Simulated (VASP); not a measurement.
Given:

```yaml
crystal:
  lattice:
    - [1.84135, -3.18931, 0.00000]
    - [1.84135, 3.18931, 0.00000]
    - [0.00000, 0.00000, 6.54662]
  atoms:
    - { symbol: Zr, position: [0.00000, 0.00000, 0.00000] }
    - { symbol: S, position: [0.33333, 0.66667, 0.22160] }
    - { symbol: S, position: [0.66667, 0.33333, 0.77840] }
```

These are PBE GGA, VASP's PBE PAW potentials (set 64) (plane waves; VASP 6.6.1) values and carry that method's errors. Run with 480 eV cut-off, 8×8×4 Γ-centred mesh, Gaussian smearing of 0.050 eV, potentials Zr_sv S.

Without a dispersion term in the relaxation, distances and binding between the weakly bound layers, chains or molecules are unreliable, and so is what depends on them.

Each row applies one change to this cell, which was relaxed at other settings and keeps the small stress of the first row; at a fixed cut-off the stress holds a Pulay part, so it need not integrate to ΔE exactly. Stress is in GPa, positive when the cell is compressed.

| change | ΔE (meV/atom) | σxx | σyy | σzz | largest shear component, with its sign (GPa) | largest force (eV/Å) |
|---|---|---|---|---|---|---|
| none | 0.0 | 0.03 | 0.03 | -0.01 | 0.00 | 0.011 |
| uniaxial strain of -0.5 % along x | 0.4 | 0.82 | 0.28 | 0.28 | 0.10 | 0.040 |
| atom 2 (S) moved by -0.050 Å along x | 1.7 | 0.07 | 0.05 | 0.06 | 1.04 | 0.210 |
| shear strain γ_yz = +1.5 % | 1.1 | -0.25 | 0.35 | 0.02 | -0.94 | 0.153 |
| isotropic strain of +1.0 % | 5.4 | -2.42 | -2.42 | -1.99 | 0.00 | 0.341 |
| atom 2 (S) moved by 0.150 Å along y | 17.7 | -0.77 | 1.47 | 0.62 | -3.52 | 0.776 |
| biaxial strain of +0.5 % in the xz plane | 0.6 | -1.00 | -0.49 | -0.76 | -0.09 | 0.135 |
| atom 3 (S) moved by -0.050 Å along z | 3.9 | -0.89 | -0.89 | -1.66 | 0.00 | 0.453 |
| biaxial strain of +0.5 % in the yz plane | 0.6 | -0.49 | -1.00 | -0.76 | 0.09 | 0.135 |

Failed runs are left out, and for metals the shear rows, which the mesh's noise covers.

The compound is ZrS2 in the 1T layered structure.
